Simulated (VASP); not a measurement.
# Al32WO48F6 in VASP: single point with PBE+D3(BJ)

Aim: the single point of Al32WO48F6 with PBE+D3(BJ).

All numbers are computed with VASP 6.6.1; they aren't measurements. Logs are shortened: lines on timing, memory, paths and dates and some standing lists are left out, and cuts for length are marked.

**1. The structure**

The cell holds a slab with vacuum, 87 atoms: a = 9.518 Å, b = 9.518 Å, c = 23.672 Å, α = 90.00°, β = 90.00°, γ = 120.00°.

The cell was built by a generator and needn't be a form met in nature.

**2. Single point, PBE+D3(BJ)**

Input file INCAR:

```
SYSTEM = Al32WO48F6
PREC = Accurate ; ENCUT = 400
EDIFF = 1E-7 ; ISMEAR = 0
SIGMA = 0.05 ; LREAL = Auto
LASPH = .TRUE. ; NELM = 60
ALGO = Fast ; ISIF = 2
LWAVE = .FALSE. ; LCHARG = .FALSE.
GGA = PE ; IVDW = 12
NBANDS = 269 ; ISYM = 0
LUSENCCL = .FALSE.
```

Input file KPOINTS:

```
Automatic mesh
0
G
  1 1 1
  0 0 0
```

Input file POSCAR:

```
Al32WO48F6
1.0
    9.5180000000      0.0000000000      0.0000000000
   -4.7590000000      8.2428297932      0.0000000000
    0.0000000000      0.0000000000     23.6715122133
Al O F W
32 48 6 1
Direct
    0.0000000000      0.0000000000      0.1970793680
    0.3333333333      0.1666666667      0.3800137447
    0.3333333333      0.1666666667      0.2678822892
    0.1666666667      0.3333333333      0.4508166659
    0.0000000000      0.0000000000      0.3593494775
    0.3333333333      0.1666666667      0.1056121796
    0.1666666667      0.3333333333      0.1764151008
    0.1666666667      0.3333333333      0.2885465564
    0.0000000000      0.5000000000      0.1970793680
    0.3333333333      0.6666666667      0.3800137447
    0.3333333333      0.6666666667      0.2678822892
    0.1666666667      0.8333333333      0.4508166659
    0.0000000000      0.5000000000      0.3593494775
    0.3333333333      0.6666666667      0.1056121796
    0.1666666667      0.8333333333      0.1764151008
    0.1666666667      0.8333333333      0.2885465564
    0.5000000000      0.0000000000      0.1970793680
    0.8333333333      0.1666666667      0.3800137447
    0.8333333333      0.1666666667      0.2678822892
    0.6666666667      0.3333333333      0.4508166659
    0.5000000000      0.0000000000      0.3593494775
    0.8333333333      0.1666666667      0.1056121796
    0.6666666667      0.3333333333      0.1764151008
    0.6666666667      0.3333333333      0.2885465564
    0.5000000000      0.5000000000      0.1970793680
    0.8333333333      0.6666666667      0.3800137447
    0.8333333333      0.6666666667      0.2678822892
    0.6666666667      0.8333333333      0.4508166659
    0.5000000000      0.5000000000      0.3593494775
    0.8333333333      0.6666666667      0.1056121796
    0.6666666667      0.8333333333      0.1764151008
    0.6666666667      0.8333333333      0.2885465564
    0.1531200000      0.0000000000      0.1410136402
    0.0000000000      0.1531200000      0.1410136402
    0.3468800000      0.3468800000      0.1410136402
    0.4864533333      0.1666666667      0.3239480170
    0.3333333333      0.3197866667      0.3239480170
    0.1802133333      0.0135466667      0.3239480170
    0.3468800000      0.0000000000      0.4154152053
    0.0000000000      0.3468800000      0.4154152053
    0.1531200000      0.1531200000      0.4154152053
    0.0135466667      0.3333333333      0.2324808286
    0.1666666667      0.1802133333      0.2324808286
    0.3197866667      0.4864533333      0.2324808286
    0.1531200000      0.5000000000      0.1410136402
    0.0000000000      0.6531200000      0.1410136402
    0.3468800000      0.8468800000      0.1410136402
    0.4864533333      0.6666666667      0.3239480170
    0.3333333333      0.8197866667      0.3239480170
    0.1802133333      0.5135466667      0.3239480170
    0.3468800000      0.5000000000      0.4154152053
    0.0000000000      0.8468800000      0.4154152053
    0.1531200000      0.6531200000      0.4154152053
    0.0135466667      0.8333333333      0.2324808286
    0.1666666667      0.6802133333      0.2324808286
    0.3197866667      0.9864533333      0.2324808286
    0.6531200000      0.0000000000      0.1410136402
    0.5000000000      0.1531200000      0.1410136402
    0.8468800000      0.3468800000      0.1410136402
    0.9864533333      0.1666666667      0.3239480170
    0.8333333333      0.3197866667      0.3239480170
    0.6802133333      0.0135466667      0.3239480170
    0.8468800000      0.0000000000      0.4154152053
    0.5000000000      0.3468800000      0.4154152053
    0.6531200000      0.1531200000      0.4154152053
    0.5135466667      0.3333333333      0.2324808286
    0.6666666667      0.1802133333      0.2324808286
    0.8197866667      0.4864533333      0.2324808286
    0.6531200000      0.5000000000      0.1410136402
    0.5000000000      0.6531200000      0.1410136402
    0.8468800000      0.8468800000      0.1410136402
    0.9864533333      0.6666666667      0.3239480170
    0.8333333333      0.8197866667      0.3239480170
    0.6802133333      0.5135466667      0.3239480170
    0.8468800000      0.5000000000      0.4154152053
    0.5000000000      0.8468800000      0.4154152053
    0.6531200000      0.6531200000      0.4154152053
    0.5135466667      0.8333333333      0.2324808286
    0.6666666667      0.6802133333      0.2324808286
    0.8197866667      0.9864533333      0.2324808286
    0.6666666667      0.8333333333      0.5207488268
    0.8209825439      0.6031370821      0.5545489436
    0.6531249752      0.6531208848      0.6254782460
    0.4852584688      0.7031020547      0.5545523485
    0.8077529422      0.8758083808      0.5545549718
    0.4984926164      0.4304305718      0.5545560315
    0.6531200000      0.6531200000      0.5493483471
```

Potentials or basis: VASP PAW PBE potentials, release 64 (Al, O, F, W_sv).

Command:

```
$ cat potpaw_PBE.64/Al/POTCAR potpaw_PBE.64/O/POTCAR potpaw_PBE.64/F/POTCAR potpaw_PBE.64/W_sv/POTCAR > POTCAR
$ mpirun -np 1 vasp_gam > vasp.out
```

OUTCAR:

```text
SYSTEM = Al32WO48F6
   PREC = Accurate
   ENCUT = 400
   EDIFF = 1E-7
   ISMEAR = 0
   LREAL = Auto
   LASPH = .TRUE.
   NELM = 60
   ISIF = 2
   GGA = PE
   IVDW = 12
   ISYM = 0
 IVDW          = 12

 ion  position               nearest neighbor table
   1  0.000  0.000  0.197-  80 1.85  43 1.85  54 1.85  71 1.97  34 1.97  33 1.97   7 2.79  31 2.79
                            15 2.79  27 3.22   3 3.22  19 3.22
   2  0.333  0.167  0.380-  41 1.85  64 1.85  39 1.85  37 1.97  38 1.97  36 1.97   3 2.65  29 2.79
                             5 2.79  21 2.79   4 3.22  12 3.22  20 3.22
   3  0.333  0.167  0.268-  43 1.85  66 1.85  56 1.85  37 1.97  38 1.97  36 1.97   2 2.65   8 2.79
                            16 2.79  24 2.79  25 3.22   1 3.22  17 3.22
   4  0.167  0.333  0.451-  41 1.85  51 1.85  40 1.85   2 3.22  10 3.22  18 3.22
   5  0.000  0.000  0.359-  38 1.85  73 1.85  60 1.85  41 1.97  52 1.97  63 1.97  26 2.79   2 2.79
                            18 2.79   8 3.22  32 3.22  16 3.22
   6  0.333  0.167  0.106-  35 1.85  33 1.85  58 1.85   7 3.22  15 3.22  23 3.22
   7  0.167  0.333  0.176-  35 1.85  34 1.85  45 1.85  43 1.97  44 1.97  42 1.97   8 2.65   1 2.79
                            25 2.79   9 2.79   6 3.22  14 3.22  22 3.22
   8  0.167  0.333  0.289-  37 1.85  60 1.85  50 1.85  43 1.97  44 1.97  42 1.97   7 2.65   3 2.79
                            11 2.79  19 2.79   5 3.22  29 3.22  13 3.22
   9  0.000  0.500  0.197-  68 1.85  55 1.85  42 1.85  59 1.97  46 1.97  45 1.97  15 2.79  23 2.79
                             7 2.79  19 3.22  11 3.22  27 3.22
  10  0.333  0.667  0.380-  53 1.85  76 1.85  51 1.85  49 1.97  50 1.97  48 1.97  11 2.65  21 2.79
[... 76 lines left out ...]
  69  0.653  0.500  0.141-  30 1.85  23 1.85  25 1.97
  70  0.500  0.653  0.141-  31 1.85  14 1.85  25 1.97
  71  0.847  0.847  0.141-  30 1.85  31 1.85   1 1.97
  72  0.986  0.667  0.324-  13 1.85  16 1.85  26 1.97  27 1.97
  73  0.833  0.820  0.324-   5 1.85  32 1.85  26 1.97  27 1.97
  74  0.680  0.514  0.324-  29 1.85  24 1.85  26 1.97  27 1.97
  75  0.847  0.500  0.415-  20 1.85  26 1.85  13 1.97
  76  0.500  0.847  0.415-  10 1.85  28 1.85  21 1.97
  77  0.653  0.653  0.415-  28 1.85  26 1.85  29 1.97
  78  0.514  0.833  0.232-  11 1.85  17 1.85  32 1.97  31 1.97
  79  0.667  0.680  0.232-  27 1.85  25 1.85  32 1.97  31 1.97
  80  0.820  0.986  0.232-   1 1.85  19 1.85  32 1.97  31 1.97
  81  0.667  0.833  0.521-  85 1.44  28 1.66  84 1.74  87 1.79
  82  0.821  0.603  0.555-  87 1.89
  83  0.653  0.653  0.625-  87 1.80
  84  0.485  0.703  0.555-  81 1.74  87 1.89
  85  0.808  0.876  0.555-  81 1.44  87 1.89
  86  0.498  0.430  0.555-  87 1.89
  87  0.653  0.653  0.549-  81 1.79  83 1.80  84 1.89  82 1.89  86 1.89  85 1.89  28 2.86

IMPORTANT INFORMATION: All symmetrisations will be switched off!
NOSYMM: (Re-)initialisation of all symmetry stuff for point group C_1.

----------------------------------------------------------------------------------------

                                     Primitive cell

  volume of cell :    1857.1545

  direct lattice vectors                    reciprocal lattice vectors
     9.518000000  0.000000000  0.000000000     0.105064089  0.060658780 -0.000000000
    -4.759000000  8.242829793  0.000000000     0.000000000  0.121317560  0.000000000
     0.000000000  0.000000000 23.671512213     0.000000000 -0.000000000  0.042244872

  length of vectors
     9.518000000  9.518000000 23.671512213     0.121317560  0.121317560  0.042244872

  position of ions in fractional coordinates (direct lattice)
     0.000000000  0.000000000  0.197079368
     0.333333333  0.166666667  0.380013745
     0.333333333  0.166666667  0.267882289
     0.166666667  0.333333333  0.450816666
     0.000000000  0.000000000  0.359349477
     0.333333333  0.166666667  0.105612180
[... 79 lines left out ...]
     0.498492616  0.430430572  0.554556031
     0.653120000  0.653120000  0.549348347

  ion indices of the primitive-cell ions
   primitive index   ion index
                 1           1
                 2           2
                 3           3
                 4           4
[... 119 lines left out ...]
   NGX,Y,Z   is equivalent  to a cutoff of  11.18, 11.18, 11.24 a.u.
   NGXF,Y,Z  is equivalent  to a cutoff of  22.36, 22.36, 22.47 a.u.
 SYSTEM =  Al32WO48F6
   PREC   = accura    normal or accurate (medium, high low for compatibility)
   ISTART =      0    job   : 0-new  1-cont  2-samecut
   ICHARG =      2    charge: 1-file 2-atom 10-const
   ISPIN  =      1    spin polarized calculation?
   LNONCOLLINEAR =      F non collinear calculations
   LSORBIT =      F    spin-orbit coupling
   LASPH  =      T    aspherical Exc in radial PAW
   ENCUT  =  400.0 eV  29.40 Ry    5.42 a.u.  15.52 15.52 38.60*2*pi/ulx,y,z
   NELM   =     60;   NELMIN=  2; NELMDL= -5     # of ELM steps
   EDIFF  = 0.1E-06   stopping-criterion for ELM
   LREAL  =      T    real-space projection
   EDIFFG = 0.1E-05   stopping-criterion for IOM
   NSW    =      0    number of steps for IOM
   IBRION =     -1    ionic relax: 0-MD 1-quasi-New 2-CG
   NFREE  =      0    steps in history (QN), initial steepest desc. (CG)
   ISIF   =      2    stress and relaxation
   ISYM   =      0    0-nonsym 1-usesym 2-fastsym
   POTIM  = 0.5000    time-step for ionic-motion
   TEBEG  =    0.0;   TEEND  =   0.0 temperature during run
   PSTRESS=    0.0 pullay stress
   NELECT =     440.0000    total number of electrons
   NUPDOWN=      -1.0000    fix difference up-down
   EMIN   =  10.00;   EMAX   =-10.00  energy-range for DOS
   EFERMI =   0.00;   METHOD = LEGACY
   ISMEAR =     0;   SIGMA  =   0.05  broadening in eV -4-tet -1-fermi 0-gaus
   EFERMI_NEDOS =   21; number of points for ismear=-14 and -15
   IALGO  =     68    algorithm
   IMIX   =      4    mixing-type and parameters
     AMIX     =   0.40;   BMIX     =  1.00
     AMIX_MAG =   1.60;   BMIX_MAG =  1.00
  volume/ion in A,a.u.               =      21.35       144.05
  Fermi-wavevector in a.u.,A,eV,Ry     =   1.013001  1.914294 13.961894  1.026170
  Thomas-Fermi vector in A             =   2.146143
   LORBIT       =      0    0 simple, 1 ext, 2 COOP (PROOUT), +10 PAW based schemes
   GGA     = PE    functional components
   LHFCALC =     F    Hartree Fock is set to
   AEXX    =    0.0000 exact exchange contribution
   IVDW    =    12    specifies the selected vdW correction
   LEPSILON=     F    determine dielectric tensor
   LRPA    =     F    only Hartree local field effects (RPA)
 non-spin polarized calculation
 RMM-DIIS sequential band-by-band and
 Gauss-broadening in eV      SIGMA  =   0.05
  energy-cutoff  :      400.00
  volume of cell :     1857.15
 maximum number of plane-waves:     16839
 NGX is ok and might be reduce to    64
   NGX = 31   NGY = 31   NGZ = 77

 number of electron     440.0000057 magnetization

 Free energy of the ion-electron system (eV)
  ---------------------------------------------------
  ext. energy  EPLUGINS =         0.00000000
  ---------------------------------------------------
  free energy    TOTEN  =      -597.28491476 eV

  energy without entropy =     -597.22294242  energy(sigma->0) =     -597.25392859

 E-fermi :   0.2307     XC(G=0):  -5.6365

 val. band max:        0.2032490068   @ k =   0.0000   0.0000   0.0000
 cond. band min:       0.2477138821   @ k =   0.0000   0.0000   0.0000
 fundamental gap:      0.0444648753
 Fermi energy:         0.2307468871

 k-point     1 :       0.0000    0.0000    0.0000
  band No.  band energies     occupation
      1     -77.4183      2.00000
      2     -42.3625      2.00000
      3     -41.7282      2.00000
      4     -41.4994      2.00000
      5     -29.2247      2.00000
      6     -24.9724      2.00000
[... 224 lines left out ...]
    231       2.7412      0.00000
    232       3.9105      0.00000
 [bands above 232 left out]

------------------------ aborting loop because EDIFF is reached ----------------------------------------

 Edisp (eV)  -14.78552

 E8    (eV) :    -5.7274

  FORCE on cell =-STRESS in cart. coord.  units (eV):
  Direction    XX          YY          ZZ          XY          YZ          ZX
  --------------------------------------------------------------------------------------
  -------------------------------------------------------------------------------------
  Total       0.36216   -14.01126   -64.68347    10.02990    -3.44230    15.67109
  in kB       0.31243   -12.08759   -55.80279     8.65285    -2.96969    13.51954
  external pressure =      -22.53 kB  Pullay stress =        0.00 kB

 VOLUME and BASIS-vectors are now :
 -----------------------------------------------------------------------------
  energy-cutoff  :      400.00
  volume of cell :     1857.15
      direct lattice vectors                 reciprocal lattice vectors
     9.518000000  0.000000000  0.000000000     0.105064089  0.060658780 -0.000000000
    -4.759000000  8.242829793  0.000000000     0.000000000  0.121317560  0.000000000
     0.000000000  0.000000000 23.671512213     0.000000000 -0.000000000  0.042244872

 POSITION                                       TOTAL-FORCE (eV/Angst)
 -----------------------------------------------------------------------------------
      0.00000      0.00000      4.66517        -0.005701      0.008741     -1.946307
      2.37950      1.37380      8.99550        -0.006573      0.019027      0.604508
      2.37950      1.37380      6.34118        -0.001584     -0.007757     -0.034198
      0.00000      2.74761     10.67151        -0.007877     -0.021882     -6.229286
      0.00000      0.00000      8.50635        -0.306623      0.096877      2.038636
      2.37950      1.37380      2.50000         0.000649     -0.001624      6.498092
[... 79 lines left out ...]
      2.69623      3.54797     13.12718         0.192457     -0.829400     -0.698996
      3.10820      5.38356     13.00391         0.523446     -4.173907      1.345112
 -----------------------------------------------------------------------------------
    total drift:                               -0.000942     -0.004047     -0.007400

  FREE ENERGIE OF THE ION-ELECTRON SYSTEM (eV)
  ---------------------------------------------------
  free  energy   TOTEN  =      -612.0704360551 eV

  energy  without entropy=     -612.0084637100  energy(sigma->0) =     -612.03944988
```

Run time: 3 min. Hardware: 1 × NVIDIA H100 80GB with 1 thread of AMD EPYC 7R13 (Zen 3), shared host; peak memory 1.9 GiB.

Results:

- Free energy: -612.0704 eV
- Largest force: 28.663 eV/Å
- Band gap on the k mesh: 0.04 eV, direct
- Dispersion energy per atom: -0.170 eV

Forces on the atoms (eV/Å):
```
Al   -0.006   0.009  -1.946
Al   -0.007   0.019   0.605
Al   -0.002  -0.008  -0.034
Al   -0.008  -0.022  -6.229
Al   -0.307   0.097   2.039
Al    0.001  -0.002   6.498
Al   -0.005  -0.010  -0.688
Al   -0.053  -0.053   0.124
Al    0.009  -0.002  -1.943
Al    0.050   0.304   0.738
Al   -0.056   0.040  -0.007
Al    0.062  -0.090  -6.180
Al    0.040  -0.019   1.920
Al   -0.001   0.005   6.496
Al    0.008   0.000  -0.689
Al    0.078  -0.010   0.111
Al    0.002   0.001  -1.940
Al    0.184  -0.220   0.693
Al    0.022  -0.028   0.034
Al    0.137  -0.197  -6.207
Al    0.176  -0.309   2.045
Al   -0.001   0.000   6.501
Al    0.003  -0.009  -0.695
Al    0.028  -0.038   0.085
Al   -0.001  -0.003  -1.958
Al    0.380   0.014   0.394
Al    0.018   0.013  -0.058
Al   -1.113   1.477  -8.310
Al   -0.155  -0.280   1.740
Al    0.000   0.002   6.495
Al   -0.001   0.011  -0.691
Al   -0.040   0.091   0.091
O     1.883   0.611  -1.469
O    -1.471   1.327  -1.472
O    -0.413  -1.934  -1.469
O     0.072  -0.100  -0.117
O     0.092   0.156  -0.119
O    -0.147  -0.023  -0.110
O    -1.867  -0.628   1.480
O     1.459  -1.237   1.458
O     0.382   1.895   1.491
O    -0.100   0.159   0.055
O    -0.058  -0.153   0.073
O     0.177   0.024   0.088
O     1.884   0.613  -1.472
O    -1.470   1.325  -1.469
O    -0.411  -1.939  -1.473
O     0.247  -0.174  -0.062
O    -0.063   0.102  -0.277
O    -0.137  -0.017  -0.130
O    -1.721  -0.634   1.442
O     1.364  -1.335   1.465
O     0.304   1.913   1.463
O    -0.106   0.136   0.092
O    -0.088  -0.167   0.057
O     0.162   0.024   0.072
O     1.883   0.610  -1.472
O    -1.471   1.328  -1.472
O    -0.411  -1.936  -1.472
O     0.144  -0.015  -0.258
O     0.037   0.179  -0.129
O    -0.130   0.022  -0.235
O    -1.609  -0.504   0.918
O     1.457  -1.179   1.405
O     0.291   1.985   1.491
O    -0.096   0.148   0.091
O    -0.085  -0.144   0.067
O     0.155   0.021   0.096
O     1.881   0.613  -1.467
O    -1.469   1.324  -1.468
O    -0.413  -1.939  -1.471
O     0.059  -0.129  -0.116
O     0.037  -0.018  -0.073
O    -0.196   0.028  -0.050
O    -1.941  -0.549   1.432
O     1.153  -1.211   0.736
O     0.546   1.695   2.233
O    -0.087   0.125   0.076
O    -0.069  -0.161   0.093
O     0.183  -0.007   0.064
F   -17.569   2.640 -20.649
F     0.785  -0.424  -0.699
F     0.144   0.016   2.658
F    -5.807  -5.869   4.312
F    22.466   7.628  16.082
F     0.192  -0.829  -0.699
W     0.523  -4.174   1.345
```

Levels at points of the mesh, in eV from the valence-band top:
```tsv
k point	band 218	band 219	band 220	band 221	band 222	band 223
(0.00, 0.00, 0.00)	-0.05	-0.02	0.00	0.04	0.12	0.41
```

Caveat: the cutoff is under 1.25 times the usual one of these potentials, so pressure, stress and relaxed cells hold a basis-set (Pulay) error; spin-orbit coupling is left out, which moves the levels of the heavy elements.
